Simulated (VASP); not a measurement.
# LiLa8Ga7O24 (a cell with a defect) in VASP: single point with PBEsol

Aim: the single point of LiLa8Ga7O24 (a cell with a defect) with PBEsol.

Program: VASP 6.6.1. These are calculated values, not measurements. Logs are shortened: lines on timing, memory, paths and dates and some standing lists are left out, and cuts for length are marked.

**1. The cell of the first run**

The cell holds a defect, 40 atoms: a = 7.729 Å, b = 7.729 Å, c = 7.729 Å, α = 90.00°, β = 90.00°, γ = 90.00°.

**2. Single point, PBEsol**

INCAR

```
  PREC = Accurate
  ENCUT = 520
  EDIFF = 1E-6
  ISMEAR = -1
  SIGMA = 0.05
  LREAL = Auto
  LASPH = True
  NELM = 80
  ALGO = Normal
  ISIF = 2
  LWAVE = False
  LCHARG = False
  GGA = PS
  NBANDS = 189
  ISYM = 0
```

KPOINTS

```
Automatic mesh
0
Gamma
  1 1 1
  0.25 0.25 0.25
```

POSCAR

```
LiLa8Ga7O24
1.0
    7.7293080000      0.0000000000      0.0000000000
    0.0000000000      7.7293080000      0.0000000000
    0.0000000000      0.0000000000      7.7293080000
La Li Ga O
8 1 7 24
Direct
    0.0116680000      0.0090170000      0.0005860000
    0.9848500000      0.9939730000      0.5006230000
    0.9897540000      0.4973370000      0.9968320000
    0.9420850000      0.4950890000      0.5139160000
    0.5192390000      0.0234110000      0.0181100000
    0.5057190000      0.9445860000      0.5038090000
    0.5169730000      0.5303440000      0.0065820000
    0.2809590000      0.2989300000      0.3250330000
    0.5334900000      0.4720950000      0.6179730000
    0.2520570000      0.2586930000      0.7573980000
    0.2499290000      0.7707840000      0.2473450000
    0.2493830000      0.7057230000      0.7079170000
    0.7453890000      0.2603970000      0.2621900000
    0.7382180000      0.2444410000      0.7497200000
    0.7531350000      0.7571740000      0.2467470000
    0.7491880000      0.7492640000      0.7521780000
    0.1909020000      0.2646830000      0.9870540000
    0.2711810000      0.1185940000      0.5669200000
    0.2819120000      0.7870040000      0.9602120000
    0.2081350000      0.7788540000      0.4854320000
    0.8008800000      0.2254470000      0.0006680000
    0.6763080000      0.2958390000      0.5034100000
    0.7257770000      0.7810500000      0.9950650000
    0.7785060000      0.7447740000      0.4987530000
    0.9885410000      0.2493490000      0.3112680000
    0.9851430000      0.2372660000      0.7022890000
    0.9987040000      0.7924500000      0.2146620000
    0.0063150000      0.7388130000      0.7709970000
    0.5198060000      0.2820830000      0.1755070000
    0.4969530000      0.2725060000      0.8118750000
    0.5037150000      0.7455150000      0.2576600000
    0.4976490000      0.7030440000      0.7085650000
    0.2796500000      0.0126310000      0.2244650000
    0.2787470000      0.9400630000      0.8286750000
    0.2432250000      0.5468430000      0.1649360000
    0.2419280000      0.4710130000      0.6401070000
    0.7262450000      0.0100110000      0.2823680000
    0.7299360000      0.9955900000      0.7232920000
    0.7821340000      0.5108620000      0.2180520000
    0.7603030000      0.4999720000      0.7748890000
```

Potentials or basis: VASP PAW PBE potentials, release 64 (La, Li_sv, Ga_d, O).

Started as:

```console
cat potpaw_PBE.64/La/POTCAR potpaw_PBE.64/Li_sv/POTCAR potpaw_PBE.64/Ga_d/POTCAR potpaw_PBE.64/O/POTCAR > POTCAR
mpirun -np 1 vasp_std > vasp.out
```

OUTCAR:

```text
PREC = Accurate
   ENCUT = 520
   EDIFF = 1E-6
   ISMEAR = -1
   LREAL = Auto
   LASPH = True
   NELM = 80
   ISIF = 2
   GGA = PS
   ISYM = 0

 ion  position               nearest neighbor table
   1  0.012  0.009  0.001-  21 2.34  27 2.36  17 2.42  34 2.51  33 2.70  19 2.72  28 2.74  11 3.23
                            10 3.27
   2  0.985  0.994  0.501-  20 2.40  26 2.44  25 2.46  18 2.47  24 2.50  38 2.62  37 2.62  27 2.71
                            15 3.23  16 3.27   8 3.55
   3  0.990  0.497  0.997-  39 2.35  17 2.38  35 2.38  40 2.47  28 2.56  21 2.56  16 3.29   7 3.66

   4  0.942  0.495  0.514-  24 2.31  40 2.46  25 2.49  26 2.49  36 2.52  22 2.57  39 2.60  28 2.78
                            13 3.06  16 3.08  14 3.09  15 3.24  12 3.25   8 3.36
   5  0.519  0.023  0.018-  29 2.34  33 2.45  34 2.45  23 2.47  30 2.51  37 2.60  19 2.63  21 2.68
                            38 2.81  13 3.16  14 3.18  15 3.26   8 3.68
   6  0.506  0.945  0.504-  18 2.31  31 2.45  32 2.45  38 2.46  37 2.47  24 2.61  20 2.64  16 3.08
                            11 3.11  15 3.12  12 3.13   8 3.53
   7  0.517  0.530  0.007-  29 2.32  35 2.45  30 2.50  23 2.52  31 2.56  40 2.61  39 2.63  32 2.67
                            19 2.71   9 3.04  15 3.14  16 3.15   8 3.55   3 3.66
   8  0.281  0.299  0.325-  29 2.18  25 2.29  35 2.30  18 2.33  33 2.35  17 2.72  36 2.79   4 3.36
                             6 3.53   7 3.55   2 3.55   5 3.68
   9  0.533  0.472  0.618-  32 1.94  22 1.96  40 2.14  30 2.17  36 2.26  14 2.58   7 3.04
  10  0.252  0.259  0.757-  18 1.83  17 1.84  36 1.88  30 1.94  26 2.11   1 3.27
  11  0.250  0.771  0.247-  35 1.85  20 1.87  33 1.89  27 1.97  31 1.97  19 2.24   6 3.11   1 3.23

  12  0.249  0.706  0.708-  20 1.84  36 1.89  32 1.92  28 1.96  34 2.05  19 2.06   6 3.13   4 3.25

  13  0.745  0.260  0.262-  29 1.88  25 1.92  37 1.95  22 1.96  39 1.99  21 2.08   4 3.06   5 3.16

  14  0.738  0.244  0.750-  38 1.94  30 1.94  26 1.94  40 1.99  22 2.00  21 2.00   9 2.58   4 3.09
                             5 3.18
  15  0.753  0.757  0.247-  39 1.93  31 1.93  27 1.93  24 1.96  23 1.97  37 1.98   6 3.12   7 3.14
                             2 3.23   4 3.24   5 3.26
  16  0.749  0.749  0.752-  23 1.90  38 1.92  40 1.94  24 1.97  28 1.99  32 2.01   4 3.08   6 3.08
                             7 3.15   2 3.27   3 3.29
  17  0.191  0.265  0.987-  10 1.84   3 2.38   1 2.42   8 2.72
  18  0.271  0.119  0.567-  10 1.83   6 2.31   8 2.33   2 2.47
  19  0.282  0.787  0.960-  34 1.56  12 2.06  11 2.24   5 2.63   7 2.71   1 2.72
  20  0.208  0.779  0.485-  12 1.84  11 1.87   2 2.40   6 2.64
  21  0.801  0.225  0.001-  14 2.00  13 2.08   1 2.34   3 2.56   5 2.68
  22  0.676  0.296  0.503-  13 1.96   9 1.96  14 2.00   4 2.57
  23  0.726  0.781  0.995-  16 1.90  15 1.97   5 2.47   7 2.52
  24  0.779  0.745  0.499-  15 1.96  16 1.97   4 2.31   2 2.50   6 2.61
  25  0.989  0.249  0.311-  13 1.92   8 2.29   2 2.46   4 2.49
  26  0.985  0.237  0.702-  14 1.94  10 2.11   2 2.44   4 2.49
  27  0.999  0.792  0.215-  15 1.93  11 1.97   1 2.36   2 2.71
  28  0.006  0.739  0.771-  12 1.96  16 1.99   3 2.56   1 2.74   4 2.78
  29  0.520  0.282  0.176-  13 1.88   8 2.18   7 2.32   5 2.34
  30  0.497  0.273  0.812-  14 1.94  10 1.94   9 2.17   7 2.50   5 2.51
  31  0.504  0.746  0.258-  15 1.93  11 1.97   6 2.45   7 2.56
  32  0.498  0.703  0.709-  12 1.92   9 1.94  16 2.01   6 2.45   7 2.67
  33  0.280  0.013  0.224-  11 1.89   8 2.35   5 2.45   1 2.70
  34  0.279  0.940  0.829-  19 1.56  12 2.05   5 2.45   1 2.51
  35  0.243  0.547  0.165-  11 1.85   8 2.30   3 2.38   7 2.45
  36  0.242  0.471  0.640-  10 1.88  12 1.89   9 2.26   4 2.52   8 2.79
  37  0.726  0.010  0.282-  13 1.95  15 1.98   6 2.47   5 2.60   2 2.62
  38  0.730  0.996  0.723-  16 1.92  14 1.94   6 2.46   2 2.62   5 2.81
  39  0.782  0.511  0.218-  15 1.93  13 1.99   3 2.35   4 2.60   7 2.63
  40  0.760  0.500  0.775-  16 1.94  14 1.99   9 2.14   4 2.46   3 2.47   7 2.61

IMPORTANT INFORMATION: All symmetrisations will be switched off!
NOSYMM: (Re-)initialisation of all symmetry stuff for point group C_1.

----------------------------------------------------------------------------------------

                                     Primitive cell

  volume of cell :     461.7659

  direct lattice vectors                    reciprocal lattice vectors
     7.729308000  0.000000000  0.000000000     0.129377688  0.000000000  0.000000000
     0.000000000  7.729308000  0.000000000     0.000000000  0.129377688  0.000000000
     0.000000000  0.000000000  7.729308000     0.000000000  0.000000000  0.129377688

  length of vectors
     7.729308000  7.729308000  7.729308000     0.129377688  0.129377688  0.129377688

  position of ions in fractional coordinates (direct lattice)
     0.011668000  0.009017000  0.000586000
     0.984850000  0.993973000  0.500623000
     0.989754000  0.497337000  0.996832000
     0.942085000  0.495089000  0.513916000
     0.519239000  0.023411000  0.018110000
     0.505719000  0.944586000  0.503809000
[... 32 lines left out ...]
     0.782134000  0.510862000  0.218052000
     0.760303000  0.499972000  0.774889000

  ion indices of the primitive-cell ions
   primitive index   ion index
                 1           1
                 2           2
                 3           3
                 4           4
                 5           5
                 6           6
[... 32 lines left out ...]
                39          39
                40          40

----------------------------------------------------------------------------------------

 KPOINTS: Automatic mesh

Automatic generation of k-mesh.
 Grid dimensions read from file:
 generate k-points for:    1    1    1

 Generating k-lattice:

  Cartesian coordinates                     Fractional coordinates (reciprocal lattice)
     0.129377688  0.000000000  0.000000000     1.000000000  0.000000000  0.000000000
     0.000000000  0.129377688  0.000000000     0.000000000  1.000000000  0.000000000
     0.000000000  0.000000000  0.129377688     0.000000000  0.000000000  1.000000000

  Length of vectors
     0.129377688  0.129377688  0.129377688

  Shift w.r.t. Gamma in fractional coordinates (k-lattice)
     0.250000000  0.250000000  0.250000000

 Subroutine IBZKPT returns following result:
 ===========================================

 Found      4 irreducible k-points:

 Following reciprocal coordinates:
            Coordinates               Weight
  0.250000  0.250000  0.250000      2.000000
 -0.250000  0.250000  0.250000      2.000000
 -0.250000 -0.250000  0.250000      2.000000
  0.250000 -0.250000  0.250000      2.000000
   k-points           NKPTS =      4   k-points in BZ     NKDIM =      4   number of bands    NBANDS=    189
   number of dos      NEDOS =    301   number of ions     NIONS =     40
   total plane-waves  NPLWV = 216000
   dimension x,y,z NGX =    60 NGY =   60 NGZ =   60
   dimension x,y,z NGXF=   120 NGYF=  120 NGZF=  120
   ions per type =               8   1   7  24
   NGX,Y,Z   is equivalent  to a cutoff of  12.91, 12.91, 12.91 a.u.
   NGXF,Y,Z  is equivalent  to a cutoff of  25.81, 25.81, 25.81 a.u.
 SYSTEM =  unknown system
   PREC   = accura    normal or accurate (medium, high low for compatibility)
   ISTART =      0    job   : 0-new  1-cont  2-samecut
   ICHARG =      2    charge: 1-file 2-atom 10-const
   ISPIN  =      1    spin polarized calculation?
   LNONCOLLINEAR =      F non collinear calculations
   LSORBIT =      F    spin-orbit coupling
   LASPH  =      T    aspherical Exc in radial PAW
   ENCUT  =  520.0 eV  38.22 Ry    6.18 a.u.  14.37 14.37 14.37*2*pi/ulx,y,z
   NELM   =     80;   NELMIN=  2; NELMDL= -5     # of ELM steps
   EDIFF  = 0.1E-05   stopping-criterion for ELM
   LREAL  =      T    real-space projection
   EDIFFG = 0.1E-04   stopping-criterion for IOM
   NSW    =      0    number of steps for IOM
   IBRION =     -1    ionic relax: 0-MD 1-quasi-New 2-CG
   NFREE  =      0    steps in history (QN), initial steepest desc. (CG)
   ISIF   =      2    stress and relaxation
   ISYM   =      0    0-nonsym 1-usesym 2-fastsym
   POTIM  = 0.5000    time-step for ionic-motion
   TEBEG  =    0.0;   TEEND  =   0.0 temperature during run
   PSTRESS=    0.0 pullay stress
   NELECT =     326.0000    total number of electrons
   NUPDOWN=      -1.0000    fix difference up-down
   EMIN   =  10.00;   EMAX   =-10.00  energy-range for DOS
   EFERMI =   0.00;   METHOD = LEGACY
   ISMEAR =    -1;   SIGMA  =   0.05  broadening in eV -4-tet -1-fermi 0-gaus
   EFERMI_NEDOS =   21; number of points for ismear=-14 and -15
   IALGO  =     38    algorithm
   IMIX   =      4    mixing-type and parameters
     AMIX     =   0.40;   BMIX     =  1.00
     AMIX_MAG =   1.60;   BMIX_MAG =  1.00
  volume/ion in A,a.u.               =      11.54        77.90
  Fermi-wavevector in a.u.,A,eV,Ry     =   1.457718  2.754687 28.911575  2.124941
  Thomas-Fermi vector in A             =   2.574486
   LORBIT       =      0    0 simple, 1 ext, 2 COOP (PROOUT), +10 PAW based schemes
   GGA     = PS    functional components
   LHFCALC =     F    Hartree Fock is set to
   AEXX    =    0.0000 exact exchange contribution
   IVDW    =     0    specifies the selected vdW correction
   LEPSILON=     F    determine dielectric tensor
   LRPA    =     F    only Hartree local field effects (RPA)
 non-spin polarized calculation
  energy-cutoff  :      520.00
  volume of cell :      461.77
 maximum number of plane-waves:     12452
 NGX is ok and might be reduce to    60
   NGX = 29   NGY = 29   NGZ = 29

 number of electron     326.0000002 magnetization

 Free energy of the ion-electron system (eV)
  ---------------------------------------------------
  ext. energy  EPLUGINS =         0.00000000
  ---------------------------------------------------
  free energy    TOTEN  =      -297.20275540 eV

  energy without entropy =     -297.20275540  energy(sigma->0) =     -297.20275540

 E-fermi :   7.9017     XC(G=0): -11.9605

 val. band max:        6.5976075723   @ k =  -0.2500  -0.2500   0.2500
 cond. band min:       9.6199460737   @ k =  -0.2500  -0.2500   0.2500
 fundamental gap:      3.0223385014
 Fermi energy:         7.9017306878

 k-point     1 :       0.2500    0.2500    0.2500
  band No.  band energies     occupation
      1     -35.9082      2.00000
      2     -23.3141      2.00000
      3     -23.1879      2.00000
      4     -23.1417      2.00000
      5     -23.0666      2.00000
      6     -23.0405      2.00000
[... 701 lines left out ...]
    174      11.6777      0.00000
    175      11.7069      0.00000
 [bands above 175 left out]

------------------------ aborting loop because EDIFF is reached ----------------------------------------

  FORCE on cell =-STRESS in cart. coord.  units (eV):
  Direction    XX          YY          ZZ          XY          YZ          ZX
  --------------------------------------------------------------------------------------
  -------------------------------------------------------------------------------------
  Total       30.7964268     28.9597896     29.2978648     -2.0318998     -3.2074874     -2.7012346
  in kB      106.8535787    100.4810451    101.6540562     -7.0500311    -11.1289373     -9.3724051
  external PRESSURE =     102.9962267 kB  Pullay stress =       0.0000000 kB

 VOLUME and BASIS-vectors are now :
 -----------------------------------------------------------------------------
  energy-cutoff  :      520.00
  volume of cell :      461.77
      direct lattice vectors                 reciprocal lattice vectors
     7.729308000  0.000000000  0.000000000     0.129377688  0.000000000  0.000000000
     0.000000000  7.729308000  0.000000000     0.000000000  0.129377688  0.000000000
     0.000000000  0.000000000  7.729308000     0.000000000  0.000000000  0.129377688

 POSITION                                       TOTAL-FORCE (eV/Angst)
 -----------------------------------------------------------------------------------
      0.09019      0.06970      0.00453        -0.039602      0.036252      0.050949
      7.61221      7.68272      3.86947         0.055044      0.032351     -0.022662
      7.65011      3.84407      7.70482        -0.000064     -0.044506      0.103237
      7.28167      3.82670      3.97222         0.020899      0.000002     -0.024102
      4.01336      0.18095      0.13998        -0.022586      0.038373     -0.013348
      3.90886      7.30100      3.89409         0.011290     -0.011802     -0.045402
[... 32 lines left out ...]
      6.04535      3.94861      1.68539        -0.005878      0.017103     -0.028074
      5.87662      3.86444      5.98936         0.013311     -0.005771      0.013236
 -----------------------------------------------------------------------------------
    total drift:                                0.008814      0.008542      0.004168

  FREE ENERGIE OF THE ION-ELECTRON SYSTEM (eV)
  ---------------------------------------------------
  free  energy   TOTEN  =      -297.2027554038 eV

  energy  without entropy=     -297.2027554038  energy(sigma->0) =     -297.20275540
```

It took 17 min on 1 thread of Intel Xeon Platinum 8375C at 2.90GHz (Ice Lake), shared host; peak memory 0.66 GiB.

What came out:

```
Free energy            : -297.2028 eV
Largest force          : 0.198 eV/Å
Band gap on the k mesh : 3.02 eV
```

Forces in eV/Å, atoms in the order of the input:
```
La  -0.040  0.036  0.051
La   0.055  0.032 -0.023
La   0.000 -0.045  0.103
La   0.021  0.000 -0.024
La  -0.023  0.038 -0.013
La   0.011 -0.012 -0.045
La   0.028 -0.035 -0.005
La   0.023 -0.027 -0.065
Li  -0.011 -0.004 -0.014
Ga   0.011  0.017 -0.049
Ga  -0.009 -0.045  0.071
Ga  -0.016 -0.061 -0.099
Ga   0.003 -0.005  0.015
Ga  -0.012 -0.023  0.004
Ga  -0.008 -0.008  0.013
Ga  -0.015  0.009 -0.005
O   -0.023 -0.015  0.042
O   -0.010 -0.058  0.071
O    0.036  0.097 -0.168
O   -0.006  0.033  0.043
O    0.045 -0.010 -0.018
O   -0.021  0.018 -0.013
O   -0.020  0.024 -0.011
O   -0.012 -0.019  0.015
O    0.026 -0.029 -0.054
O   -0.018 -0.010 -0.023
O    0.033  0.026 -0.058
O    0.034  0.009  0.024
O   -0.026  0.038  0.002
O   -0.016  0.013  0.036
O   -0.038  0.020 -0.011
O    0.031 -0.009  0.045
O   -0.039 -0.011  0.013
O    0.034 -0.098  0.166
O   -0.036  0.043  0.006
O    0.004  0.017 -0.008
O    0.029 -0.022  0.003
O   -0.034  0.064  0.000
O   -0.006  0.017 -0.028
O    0.013 -0.006  0.013
```

Caveat: the cutoff is under 1.25 times the usual one of these potentials, so pressure, stress and relaxed cells hold a basis-set (Pulay) error; the PAW data sets were made with another functional, which shifts forces and pressure a little; spin-orbit coupling is left out, which moves the levels of the heavy elements.
